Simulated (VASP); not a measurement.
**VASP 6.6.1 run: LaAs**

INCAR

```
IBRION = -1
ENCUT = 520
ISMEAR = -1
LREAL = .FALSE.
PREC = Accurate
EDIFF = 1E-7
GGA = 91
ISIF = 2
SIGMA = 0.02
NBANDS = 15
LASPH = .TRUE.
NELM = 55
LWAVE = .FALSE.
LCHARG = .FALSE.
NSW = 0
```

KPOINTS

```
KPOINTS created by Atomic Simulation Environment
0
Gamma
6 6 6
0 0 0
```

POSCAR

```
La As
 1.0000000000000000
     0.0000000000000000    3.5113158623000000    3.4001315603000002
     3.5113158623000000    0.0000000000000000    3.4001315603000002
     3.5113158623000000    3.5113158623000000    0.0000000000000000
 La  As
   1   1
Cartesian
  0.0000000000000000  0.0000000000000000  0.0000000000000000
  1.7556579311500005  1.7556579311500005  1.7000657801500001
```

The recommended PBE PAW datasets give the neutral cell 16 valence electrons.

Command

```
mpirun -np 1 vasp_std
```

Question: How does this run end, and what does it give?

Answer: It converged. Results: gap between bands v and c on the k mesh 1.43 eV; least direct gap on the k mesh 1.43 eV; pressure -2.3 GPa. Band v is the last that the valence electrons fill when counted band by band, and c is the next.

OSZICAR

```
N       E                     dE             d eps       ncg     rms          rms(c)
DAV:   1     0.144026399069E+03    0.14403E+03   -0.54916E+03   900   0.119E+03
DAV:   2     0.492289561211E+01   -0.13910E+03   -0.12688E+03  1221   0.175E+02
DAV:   3    -0.117626802364E+02   -0.16686E+02   -0.16397E+02  1273   0.108E+02
DAV:   4    -0.124888093274E+02   -0.72613E+00   -0.72428E+00  1690   0.179E+01
DAV:   5    -0.125175045266E+02   -0.28695E-01   -0.28682E-01  1187   0.324E+00    0.391E+00
DAV:   6    -0.118353333925E+02    0.68217E+00   -0.23243E+00  1553   0.616E+00    0.216E+00
DAV:   7    -0.117864693592E+02    0.48864E-01   -0.29742E-01  1545   0.281E+00    0.105E+00
DAV:   8    -0.117958053345E+02   -0.93360E-02   -0.53649E-02  1680   0.208E+00    0.322E-01
DAV:   9    -0.117971962116E+02   -0.13909E-02   -0.29323E-02  1608   0.183E+00    0.196E-01
DAV:  10    -0.117963409910E+02    0.85522E-03   -0.52418E-03  1448   0.601E-01    0.106E-01
DAV:  11    -0.117965976632E+02   -0.25667E-03   -0.26230E-03  1482   0.534E-01    0.586E-02
DAV:  12    -0.117965110777E+02    0.86585E-04   -0.57247E-04  1524   0.298E-01    0.145E-02
DAV:  13    -0.117965139425E+02   -0.28648E-05   -0.81146E-05  1583   0.610E-02    0.584E-03
DAV:  14    -0.117965145806E+02   -0.63819E-06   -0.10263E-05  1491   0.150E-02    0.441E-03
DAV:  15    -0.117965146167E+02   -0.36074E-07   -0.31232E-07  1290   0.493E-03
   1 F= -.11796515E+02 E0= -.11796515E+02  d E =-.173797E-10
```

On sound settings PBE gives a gap of 1.43 eV on its mesh and a pressure of -2.3 GPa for the intended cell.

Timing: the VASP run behind this (2 atoms in its input) took 54 s of wall time on one MPI rank of Intel Xeon Platinum 8488C. The host was shared with other jobs.
